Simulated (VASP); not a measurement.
Level of theory: PW91 GGA, VASP's PBE PAW potentials (set 64) (plane waves; VASP).

VASP ran on this input.

INCAR:
```
SYSTEM  =  HfSiO4
PREC  =  Accurate; ENCUT  =  400; LREAL  =  F
LASPH  =  T
EDIFF  =  1E-6; NELM  =  100; ALGO  =  Normal
LMAXMIX  =  6
ISMEAR  =  0; SIGMA  =  0.05
GGA  =  91
ISIF  =  2
LWAVE  =  F; LCHARG  =  F
```

**KPOINTS**
```
Automatic mesh
0
Gamma
5 5 5
0 0 0
```

File POSCAR:
```
HfSiO4
1
   -3.1974040000     3.1974040000     2.9100750000
    3.1974040000    -3.1974040000     2.9100750000
    3.1974040000     3.1974040000    -2.9100750000
Hf Si O
2 2 8
Direct
  0.0000000000   0.0000000000   0.0000000000
  0.7500000000   0.2500000000   0.5000000000
  0.2500000000   0.7500000000   0.5000000000
  0.5000000000   0.5000000000   0.0000000000
  0.1340900000   0.3192000000   0.8148900000
  0.0692000000   0.7543100000   0.6851100000
  0.5043100000   0.3192000000   0.1851100000
  0.0692000000   0.3840900000   0.3148900000
  0.6159100000   0.9308000000   0.6851100000
  0.6808000000   0.8659100000   0.1851100000
  0.2456900000   0.9308000000   0.3148900000
  0.6808000000   0.4956900000   0.8148900000
```

POTCAR, in this order: Hf_pv Si O (PBE.64 set). Program: vasp_std.

At this cut-off the stress carries a Pulay error, which pulls relaxed volumes low.

Q: Predict the energy per atom (σ→0), pressure, largest force.

A: 
```json
{
 "energy per atom (σ→0)": "-9.028 eV/atom",
 "pressure": "22.59 GPa",
 "largest_force": "0.894 eV/Å"
}
```

File OSZICAR:
```
...
DAV:   8    -0.108376285819E+03   -0.52763E-02   -0.62474E-01  1918   0.432E+00    0.955E+00
DAV:   9    -0.108340589558E+03    0.35696E-01   -0.21264E-01  1806   0.218E+00    0.158E+00
DAV:  10    -0.108340445275E+03    0.14428E-03   -0.81588E-03  2019   0.540E-01    0.150E-01
DAV:  11    -0.108340475820E+03   -0.30546E-04   -0.65821E-04  1968   0.140E-01    0.112E-01
DAV:  12    -0.108340518899E+03   -0.43079E-04   -0.52253E-05  2075   0.372E-02    0.133E-01
DAV:  13    -0.108340544053E+03   -0.25154E-04   -0.33877E-05  1840   0.336E-02    0.372E-02
DAV:  14    -0.108340543325E+03    0.72746E-06   -0.21104E-06  1331   0.870E-03
   1 F= -.10834054E+03 E0= -.10834054E+03  d E =-.157720E-18
```

The structure is a computed database's zircon-type HfSiO4 entry with its cell scaled down, and this compression is the main source of the high pressure; how it stands against other phases isn't given here. The cell was not relaxed at this level. The run is one of a series of settings (GGA = 91 against the base run), some of them coarse on purpose.
